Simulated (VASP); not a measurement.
These are PBEsol GGA, VASP's PBE PAW potentials (set 64) (plane waves; VASP 6.6.1) values and carry that method's errors.

VASP input:

**POSCAR**
```
CdSe
1
    0.0000000000     2.8268538780     2.8268538780
    2.8268538780     0.0000000000     2.8268538780
    2.8268538780     2.8268538780     0.0000000000
Cd Se
1 1
Direct
  1.0000000000   0.0000000000   1.0000000000
  0.2500000000   0.2500000000   0.2500000000
```

KPOINTS:
```
kpoints
0
Gamma
  8 8 8
```

**INCAR**
```
ALGO = Normal
EDIFF = 1E-6
EDIFFG = -0.02
ENCUT = 500
GGA = PS
IBRION = 2
ISIF = 3
ISMEAR = 0
LASPH = .True.
LCHARG = .False.
LMAXMIX = 4
LREAL = .False.
LWAVE = .False.
NELM = 100
NSW = 40
PREC = Accurate
PSTRESS = 200
SIGMA = 0.05
SYSTEM = CdSe
```

POTCAR, in this order: Cd Se (PBE.64 set). Program: vasp_std.

What VASP printed:

OSZICAR:
```
       N       E                     dE             d eps       ncg     rms          rms(c)
DAV:   1     0.110893626358E+03    0.11089E+03   -0.91642E+03   762   0.124E+03
DAV:   2    -0.196200863256E+01   -0.11286E+03   -0.10880E+03   839   0.298E+02
DAV:   3    -0.598514451492E+01   -0.40231E+01   -0.40126E+01   914   0.601E+01
DAV:   4    -0.600195425685E+01   -0.16810E-01   -0.16808E-01   824   0.382E+00
DAV:   5    -0.600203848776E+01   -0.84231E-04   -0.84230E-04   884   0.248E-01    0.106E+01
DAV:   6    -0.563691176732E+01    0.36513E+00   -0.69959E-01  1090   0.144E+01    0.764E+00
DAV:   7    -0.560558008291E+01    0.31332E-01   -0.21867E-01   799   0.404E+00    0.271E+00
DAV:   8    -0.560396051048E+01    0.16196E-02   -0.26651E-02   809   0.266E+00    0.299E-01
DAV:   9    -0.560367390493E+01    0.28661E-03   -0.27419E-03   849   0.873E-01    0.980E-02
DAV:  10    -0.560367994808E+01   -0.60432E-05   -0.18988E-04   784   0.220E-01    0.343E-02
DAV:  11    -0.560369289850E+01   -0.12950E-04   -0.29146E-05   774   0.495E-02    0.103E-02
DAV:  12    -0.560369247324E+01    0.42527E-06   -0.39951E-06   899   0.344E-02
   1 F= 0.36052804E-01 E0= 0.36052804E-01  d E =0.360528E-01
```

**OUTCAR**
```
------------------------ aborting loop because EDIFF is reached ----------------------------------------
  FORCE on cell =-STRESS in cart. coord.  units (eV):
  Direction    XX          YY          ZZ          XY          YZ          ZX
  --------------------------------------------------------------------------------------
  Total        5.6240256      5.6240256      5.6240256     -0.0000000     -0.0000000      0.0000000
  in kB      199.4425407    199.4425407    199.4425407     -0.0000000     -0.0000000      0.0000000
  external PRESSURE =      -0.5574593 kB  Pullay stress =     200.0000000 kB
  volume of cell :       45.18
      direct lattice vectors                 reciprocal lattice vectors
     0.000000000  2.826853878  2.826853878    -0.176875078  0.176875078  0.176875078
     2.826853878  0.000000000  2.826853878     0.176875078 -0.176875078  0.176875078
     2.826853878  2.826853878  0.000000000     0.176875078  0.176875078 -0.176875078
  FREE ENERGIE OF THE ION-ELECTRON SYSTEM (eV)
  ---------------------------------------------------
  free  energy   TOTEN  =        -5.6036924732 eV

  energy  without entropy=       -5.6036924732  energy(sigma->0) =       -5.60369247
  enthalpy is  TOTEN    =         0.0360528037 eV   P V=        5.6397452769

 reached required accuracy - stopping structural energy minimisation
```
(Selected blocks of OUTCAR.)

The compound is CdSe in the zinc blende structure, whereas wurtzite is the usual form at ambient pressure. It was relaxed first under an external pressure of 20 GPa, where real CdSe takes the rock salt structure; the relaxation keeps the zinc blende symmetry it starts from, so this is a hypothetical compressed phase.
